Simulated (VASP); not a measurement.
A convergence study with VASP on Cr (bcc, AFM order): a few settings are varied, all else stays as given below, so the limit is that of these other settings. The cell's lengths are 1 % over those of the tabulated start and one atom is moved, so it is off equilibrium.

```
Cr
1.0
    2.90880     0.00000     0.00000
    0.00000     2.90880     0.00000
    0.00000     0.00000     2.90880
Cr
2
Direct
  0.00000   0.00000   0.00000
  0.52083   0.50000   0.50000
```
Starting moments (μB, in the order of the record's atoms Cr Cr): 1.5 -1.5.

The numbers are results of PBE GGA, VASP's PBE PAW potentials (set 64) (plane waves; VASP), not measurements. The last row used: ADDGRID = .TRUE., 500 eV cut-off, 14×14×14 Γ-centred mesh, first-order Methfessel-Paxton smearing of 0.10 eV, potentials Cr_pv.

```csv
setting,E (eV/atom),pressure (GPa),largest force (eV/Å),plane waves
"ADDGRID = unset, ENCUT = 200, PREC = Low",-8.4854,-216.16,0.089,174
"ADDGRID = unset, ENCUT = 200, PREC = Normal",-8.4841,-216.31,0.094,174
"ADDGRID = .TRUE., ENCUT = 200, PREC = Normal",-8.4841,___,___,174
"ADDGRID = .TRUE., ENCUT = 200, PREC = Accurate",-8.4398,-219.60,0.091,174
"ADDGRID = unset, ENCUT = 300, PREC = Low",-9.5175,-7.76,0.306,304
"ADDGRID = unset, ENCUT = 300, PREC = Normal",-9.5159,-8.10,0.306,304
"ADDGRID = .TRUE., ENCUT = 300, PREC = Normal",-9.5158,-8.10,0.306,304
"ADDGRID = .TRUE., ENCUT = 300, PREC = Accurate",-9.5192,-7.90,0.308,304
"ADDGRID = unset, ENCUT = 400, PREC = Low",-9.5140,-8.01,0.307,468
"ADDGRID = unset, ENCUT = 400, PREC = Normal",-9.5122,-8.28,0.308,468
"ADDGRID = .TRUE., ENCUT = 400, PREC = Normal",-9.5122,-8.31,0.308,468
"ADDGRID = .TRUE., ENCUT = 400, PREC = Accurate",___,___,0.308,468
"ADDGRID = unset, ENCUT = 500, PREC = Low",-9.5156,-6.68,0.309,640
"ADDGRID = unset, ENCUT = 500, PREC = Normal",-9.5137,-6.99,0.310,640
"ADDGRID = .TRUE., ENCUT = 500, PREC = Normal",-9.5137,-6.99,0.310,640
"ADDGRID = .TRUE., ENCUT = 500, PREC = Accurate",-9.5138,-6.99,0.310,640
```

Problem. Complete the blanks.

Solution. 
- ADDGRID = .TRUE., ENCUT = 400, PREC = Accurate, E (eV/atom): -9.5123
- ADDGRID = .TRUE., ENCUT = 400, PREC = Accurate, pressure (GPa): -8.32
- ADDGRID = .TRUE., ENCUT = 200, PREC = Normal, pressure (GPa): -216.36
- ADDGRID = .TRUE., ENCUT = 200, PREC = Normal, largest force (eV/Å): 0.098

Left out are rungs that failed or repeat a setting and relaxations that didn't move; long series are thinned to 24 rows.

The compound is Cr in the bcc, AFM order structure. The cell was not relaxed at this level, forces remain on its atoms. The spin order is the one that the start imposed; others were not tried in this run.
